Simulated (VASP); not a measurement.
Consider the following.

```xyz
2
Lattice="0.0000 2.9259 2.9259 2.9259 0.0000 2.9259 2.9259 2.9259 0.0000" Properties=species:S:1:pos:R:3 pbc="T T T"
Hg     0.0000     0.0000     0.0000
S      1.4629     1.4629     1.4629
```

These are r2SCAN+rVV10, VASP's PBE PAW potentials (set 64) (plane waves; VASP) values and carry that method's errors. Settings: 400 eV cut-off, 7×7×7 Γ-centred mesh, Gaussian smearing of 0.050 eV, potentials Hg S.

Energy and stress use the plane-wave basis of the starting cell.

### Question
The ions, cell shape and volume are relaxed. What does this cell relax into?

### Answer

```xyz
2
Lattice="0.0000 2.9542 2.9542 2.9542 0.0000 2.9542 2.9542 2.9542 0.0000" Properties=species:S:1:pos:R:3 pbc="T T T"
Hg     0.0000     0.0000     0.0000
S      1.4771     1.4771     1.4771
```
Space group F-43m (216), at a tolerance of 0.03 Å.

### Question
How do energy and volume change from the first to the last step?

### Answer
The energy (σ→0) changes by -4.3 meV/atom and the volume by +2.9 %, in 3 ionic steps.

| step | E(σ→0) (eV) | max force (eV/Å) | pressure (GPa) | volume (Å³) |
|---|---|---|---|---|
| 1 | -57.2685 | 0.000 | 1.95 | 50.09 |
| 2 | -57.2750 | 0.000 | -0.89 | 52.34 |
| 3 | -57.2772 | 0.000 | 0.01 | 51.57 |

The structure comes from a measured HgS entry (F-43m) of the Crystallography Open Database, whose conditions weren't checked. This run relaxes it. Symmetry was kept, so distortions that lower it aren't found.
